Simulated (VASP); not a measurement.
Computed with PBE GGA with D3 dispersion (Becke-Johnson damping), VASP's PBE PAW potentials (set 64) (plane waves; VASP 6.6.1).

VASP ran on this input.

File KPOINTS:
```
Automatic mesh
0
Gamma
5 5 1
0 0 0
```

### INCAR
```
SYSTEM=MoSe2 slab of MoSe2/Au
PREC=Normal; ENCUT=350; LREAL=Auto
LASPH=.True.; SYMPREC=1E-4
EDIFF=1E-5; NELM=100; NELMIN=4
ALGO=Normal; LMAXMIX=4
ISMEAR=0; SIGMA=0.05
GGA=PE; IVDW=12
IBRION=2; NSW=70; ISIF=2
EDIFFG=-0.03
LWAVE=.True.; LCHARG=.False.
DIPOL=0.5 0.5 0.5
LDIPOL=.True.; IDIPOL=3
```

File POSCAR:
```
MoSe2 slab of MoSe2/Au
1
    5.6984470000     0.0000000000     0.0000000000
   -2.8492240000     4.9350000000     0.0000000000
    0.0000000000     0.0000000000    18.3359400000
Mo Se
3 6
Direct
  0.3333330000   0.0000000000   0.5000000000
  0.6666670000   0.6666670000   0.5000000000
  0.0000000000   0.3333330000   0.5000000000
  0.3333330000   0.3333330000   0.5909670000
  0.3333330000   0.3333330000   0.4090330000
  0.6666670000   0.0000000000   0.5909670000
  0.6666670000   0.0000000000   0.4090330000
  0.0000000000   0.6666670000   0.5909670000
  0.0000000000   0.6666670000   0.4090330000
```

POTCAR, in this order: Mo Se (PBE.64 set). Program: vasp_std.

The resulting files:

**OSZICAR**
```
       N       E                     dE             d eps       ncg     rms          rms(c)
DAV:   1     0.359988531932E+03    0.35999E+03   -0.15970E+04   320   0.949E+02
DAV:   2    -0.169498313195E+02   -0.37694E+03   -0.37300E+03   472   0.215E+02
DAV:   3    -0.616887147894E+02   -0.44739E+02   -0.44549E+02   384   0.867E+01
DAV:   4    -0.630388876708E+02   -0.13502E+01   -0.13467E+01   456   0.167E+01
DAV:   5    -0.630787171895E+02   -0.39830E-01   -0.39813E-01   456   0.269E+00    0.329E+01
DAV:   6    -0.609964874228E+02    0.20822E+01   -0.25066E+01   480   0.185E+01    0.104E+01
DAV:   7    -0.605603711184E+02    0.43612E+00   -0.18149E+01   424   0.169E+01    0.979E+00
DAV:   8    -0.599033166842E+02    0.65705E+00   -0.30001E+00   480   0.687E+00    0.192E+00
DAV:   9    -0.598982284465E+02    0.50882E-02   -0.23871E-01   472   0.215E+00    0.705E-01
DAV:  10    -0.598925898756E+02    0.56386E-02   -0.29860E-02   456   0.749E-01    0.237E-01
DAV:  11    -0.598900809319E+02    0.25089E-02   -0.38380E-03   376   0.269E-01    0.141E-01
DAV:  12    -0.598900099025E+02    0.71029E-04   -0.57755E-04   480   0.745E-02    0.503E-02
DAV:  13    -0.598899591006E+02    0.50802E-04   -0.14359E-03   376   0.121E-01    0.401E-02
DAV:  14    -0.598902605298E+02   -0.30143E-03   -0.29193E-04   496   0.689E-02    0.447E-02
DAV:  15    -0.598903926656E+02   -0.13214E-03   -0.32533E-05   320   0.247E-02    0.428E-02
DAV:  16    -0.598905147057E+02   -0.12204E-03   -0.11334E-04   440   0.364E-02    0.126E-02
DAV:  17    -0.598905704986E+02   -0.55793E-04   -0.15129E-05   312   0.150E-02    0.639E-03
DAV:  18    -0.598907117338E+02   -0.14124E-03   -0.12824E-05   312   0.111E-02    0.288E-03
DAV:  19    -0.598907622020E+02   -0.50468E-04   -0.35233E-06   288   0.727E-03    0.154E-03
DAV:  20    -0.598907984661E+02   -0.36264E-04   -0.36320E-06   296   0.466E-03    0.461E-04
DAV:  21    -0.598908070065E+02   -0.85404E-05   -0.87320E-07   280   0.245E-03
   1 F= -.63013024E+02 E0= -.63013024E+02  d E =-.630130E+02
       N       E                     dE             d eps       ncg     rms          rms(c)
DAV:   1    -0.598938141475E+02   -0.30157E-02   -0.69472E-02   368   0.112E+00    0.180E-01
DAV:   2    -0.598940982055E+02   -0.28406E-03   -0.38706E-03   384   0.263E-01    0.126E-01
DAV:   3    -0.598940911623E+02    0.70432E-05   -0.80210E-05   416   0.439E-02    0.785E-02
DAV:   4    -0.598940884270E+02    0.27353E-05   -0.46938E-05   368   0.264E-02
   2 F= -.63013827E+02 E0= -.63013827E+02  d E =-.802791E-03
```

**OUTCAR**
```
------------------------ aborting loop because EDIFF is reached ----------------------------------------
 Edisp (eV)   -3.11974
  FORCE on cell =-STRESS in cart. coord.  units (eV):
  Direction    XX          YY          ZZ          XY          YZ          ZX
  --------------------------------------------------------------------------------------
  Total      -0.90099    -0.90099    -0.25552     0.00000     0.00000     0.00000
  in kB      -2.79952    -2.79952    -0.79393     0.00000     0.00000     0.00000
  external pressure =       -2.13 kB  Pullay stress =        0.00 kB
  volume of cell :      515.64
      direct lattice vectors                 reciprocal lattice vectors
     5.698447000  0.000000000  0.000000000     0.175486409  0.101317140  0.000000000
    -2.849224000  4.935000000  0.000000000     0.000000000  0.202634245  0.000000000
     0.000000000  0.000000000 18.335940000     0.000000000  0.000000000  0.054537700
 POSITION                                       TOTAL-FORCE (eV/Angst)
 -----------------------------------------------------------------------------------
      1.89948      0.00000      9.16797        -0.000000     -0.000000      0.000000
      1.89948      3.29000      9.16797         0.000000     -0.000000      0.000000
     -0.94974      1.64500      9.16797        -0.000000     -0.000000      0.000000
      0.94974      1.64500     10.83950         0.000000      0.000000      0.003620
      0.94974      1.64500      7.49644        -0.000000      0.000000     -0.003620
      3.79897      0.00000     10.83950         0.000000     -0.000000      0.003620
      0.94974      4.93500      7.49644        -0.000000     -0.000000     -0.003620
     -1.89948      3.29000     10.83950        -0.000000     -0.000000      0.003620
     -1.89948      3.29000      7.49644        -0.000000     -0.000000     -0.003620
 -----------------------------------------------------------------------------------
    total drift:                                0.000016      0.000027     -0.000001
  FREE ENERGIE OF THE ION-ELECTRON SYSTEM (eV)
  ---------------------------------------------------
  free  energy   TOTEN  =       -63.0138269239 eV

  energy  without entropy=      -63.0138269239  energy(sigma->0) =      -63.01382692

 reached required accuracy - stopping structural energy minimisation
```
(Selected blocks of OUTCAR.)

File CONTCAR:
```
MoSe2 slab of MoSe2/Au
   1.00000000000000
     5.6984469999999998    0.0000000000000000    0.0000000000000000
    -2.8492240000000000    4.9349999999999996    0.0000000000000000
     0.0000000000000000    0.0000000000000000   18.3359400000000008
  Mo              Se
     3     6
Direct
     0.3333330000000032    0.0000000000000000    0.5000000000000000
     0.6666669999999968    0.6666669999999968    0.5000000000000000
     0.0000000000000000    0.3333330000000032    0.5000000000000000
     0.3333330000000032    0.3333330000000032    0.5911616738767532
     0.3333330000000032    0.3333330000000032    0.4088383261232468
     0.6666669999999968    0.0000000000000000    0.5911616738767532
     0.6666669999999968    1.0000000000000000    0.4088383261232468
     0.0000000000000000    0.6666669999999968    0.5911616738767532
     0.0000000000000000    0.6666669999999968    0.4088383261232468
```

The cell is a thin slab with vacuum, built from MoSe2 (2H layered).
